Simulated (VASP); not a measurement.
These are PBE GGA, VASP's PBE PAW potentials (set 64) (plane waves; VASP) values and carry that method's errors.

Input for VASP

File KPOINTS:
```
Automatic mesh
0
Gamma
6 6 6
0 0 0
```

**POSCAR**
```
PbTiO3
1
    3.9000000000     0.0000000000     0.0000000000
    0.0000000000     3.9000000000     0.0000000000
    0.0000000000     0.0000000000     4.1500000000
Ti Pb O
1 1 3
Direct
  0.5000000000   0.5000000000   0.5380000000
  0.0000000000   0.0000000000   0.0000000000
  0.5000000000   0.5000000000   0.1120000000
  0.0000000000   0.5000000000   0.6120000000
  0.5000000000   0.0000000000   0.6120000000
```

INCAR:
```
! general
SYSTEM  = PbTiO3
PREC    = Accurate
ENCUT   = 400
LREAL   = F
LASPH   = T

! electronic loop
EDIFF   = 1E-6
NELM    = 100
ALGO    = Normal
LMAXMIX = 4

! smearing
ISMEAR  = -1
SIGMA   = 0.05

! functional
GGA     = PE

! ions
ISIF    = 2

! output
LWAVE   = F
LCHARG  = F
```

POTCAR, in this order: Ti_sv Pb_d O (PBE.64 set). Program: vasp_std.

Output

### OSZICAR
```
       N       E                     dE             d eps       ncg     rms          rms(c)
DAV:   1     0.536973299778E+03    0.53697E+03   -0.19594E+04  2080   0.175E+03
DAV:   2     0.396647980115E+02   -0.49731E+03   -0.48627E+03  2222   0.517E+02
DAV:   3    -0.439297357833E+02   -0.83595E+02   -0.81263E+02  3258   0.205E+02
DAV:   4    -0.478016214292E+02   -0.38719E+01   -0.38662E+01  3000   0.410E+01
DAV:   5    -0.479930799554E+02   -0.19146E+00   -0.19139E+00  3158   0.749E+00    0.246E+01
DAV:   6    -0.382675460714E+02    0.97255E+01   -0.74275E+01  3268   0.754E+01    0.102E+01
DAV:   7    -0.380505777616E+02    0.21697E+00   -0.17218E+01  2872   0.303E+01    0.722E+00
DAV:   8    -0.378691730428E+02    0.18140E+00   -0.98961E-01  2512   0.960E+00    0.335E+00
DAV:   9    -0.378852893874E+02   -0.16116E-01   -0.47800E-01  3128   0.562E+00    0.140E+00
DAV:  10    -0.378674708601E+02    0.17819E-01   -0.18972E-01  3000   0.364E+00    0.419E-01
DAV:  11    -0.378674995022E+02   -0.28642E-04   -0.12321E-02  3172   0.102E+00    0.286E-01
DAV:  12    -0.378663932566E+02    0.11062E-02   -0.94531E-03  2712   0.630E-01    0.561E-02
DAV:  13    -0.378664397542E+02   -0.46498E-04   -0.75529E-04  2666   0.209E-01    0.313E-02
DAV:  14    -0.378664200546E+02    0.19700E-04   -0.17573E-04  3220   0.148E-01    0.121E-02
DAV:  15    -0.378664215768E+02   -0.15221E-05   -0.28468E-05  2848   0.404E-02    0.584E-03
DAV:  16    -0.378664216506E+02   -0.73808E-07   -0.12714E-05  2650   0.355E-02    0.709E-03
DAV:  17    -0.378664210209E+02    0.62965E-06   -0.52534E-06  2292   0.196E-02
   1 F= -.37866421E+02 E0= -.37866421E+02  d E =-.132644E-08
```

File OUTCAR:
```
------------------------ aborting loop because EDIFF is reached ----------------------------------------
  FORCE on cell =-STRESS in cart. coord.  units (eV):
  Direction    XX          YY          ZZ          XY          YZ          ZX
  --------------------------------------------------------------------------------------
  Total        0.0114862      0.0114862      0.6274325      0.0000000     -0.0000000      0.0000000
  in kB        0.2915480      0.2915480     15.9257632      0.0000000     -0.0000000      0.0000000
  external PRESSURE =       5.5029531 kB  Pullay stress =       0.0000000 kB
  volume of cell :       63.12
      direct lattice vectors                 reciprocal lattice vectors
     3.900000000  0.000000000  0.000000000     0.256410256  0.000000000  0.000000000
     0.000000000  3.900000000  0.000000000     0.000000000  0.256410256  0.000000000
     0.000000000  0.000000000  4.150000000     0.000000000  0.000000000  0.240963855
 POSITION                                       TOTAL-FORCE (eV/Angst)
 -----------------------------------------------------------------------------------
      1.95000      1.95000      2.23270        -0.000000      0.000000      0.148640
      0.00000      0.00000      0.00000        -0.000000      0.000000      0.082978
      1.95000      1.95000      0.46480        -0.000000     -0.000000     -0.428814
      0.00000      1.95000      2.53980        -0.000000      0.000000      0.098598
      1.95000      0.00000      2.53980         0.000000      0.000000      0.098598
 -----------------------------------------------------------------------------------
    total drift:                                0.000000      0.000000      0.000654
  FREE ENERGIE OF THE ION-ELECTRON SYSTEM (eV)
  ---------------------------------------------------
  free  energy   TOTEN  =       -37.8664210209 eV

  energy  without entropy=      -37.8664210196  energy(sigma->0) =      -37.86642102
```
(Selected blocks of OUTCAR.)

File OUTCAR:
```
 val. band max:        6.1187888873   @ k =   0.5000   0.0000   0.0000

 cond. band min:       7.8820162119   @ k =   0.0000   0.0000   0.5000


 Fermi energy:         6.9771809474

 k-point     1 :       0.0000    0.0000    0.0000
  band No.  band energies     occupation
      1     -50.6549      2.00000
      2     -27.0222      2.00000
      3     -26.8944      2.00000
      4     -26.8944      2.00000
      5     -11.9746      2.00000
      6     -10.9575      2.00000
      7     -10.7632      2.00000
      8      -9.4043      2.00000
      9      -9.4043      2.00000
     10      -9.3742      2.00000
     11      -9.3031      2.00000
     12      -9.1900      2.00000
     13      -0.0082      2.00000
     14       2.1939      2.00000
     15       2.1939      2.00000
     16       2.6211      2.00000
     17       3.8714      2.00000
     18       3.8714      2.00000
     19       4.2820      2.00000
     20       4.3206      2.00000
     21       4.7657      2.00000
     22       4.7657      2.00000
     23       7.8837      0.00000
     24       8.9042      0.00000
     25       8.9042      0.00000
     26      10.4124      0.00000

 k-point     2 :       0.1667    0.0000    0.0000
  band No.  band energies     occupation
      1     -50.6545      2.00000
      2     -27.0215      2.00000
      3     -26.9116      2.00000
      4     -26.8938      2.00000
      5     -11.8479      2.00000
      6     -10.9338      2.00000
      7     -10.7434      2.00000
      8      -9.4274      2.00000
      9      -9.4029      2.00000
     10      -9.3859      2.00000
     11      -9.2944      2.00000
     12      -9.1767      2.00000
     13      -0.3728      2.00000
     14       2.1805      2.00000
     15       2.3003      2.00000
     16       2.5597      2.00000
     17       3.8974      2.00000
     18       3.9120      2.00000
     19       4.2783      2.00000
     20       4.3409      2.00000
     21       4.4026      2.00000
     22       4.7579      2.00000
...
```

At this cut-off the stress carries a Pulay error, which pulls relaxed volumes low.  Unless said otherwise, spin-orbit coupling is left out, though it shifts the bands of the heavy elements here.

The structure is a typed PbTiO3 crystal (P4mm). The cell was not relaxed at this level. The run is one of a series of settings (KPOINTS 6×6×6 Γ-centred mesh against the base run), some of them coarse on purpose.
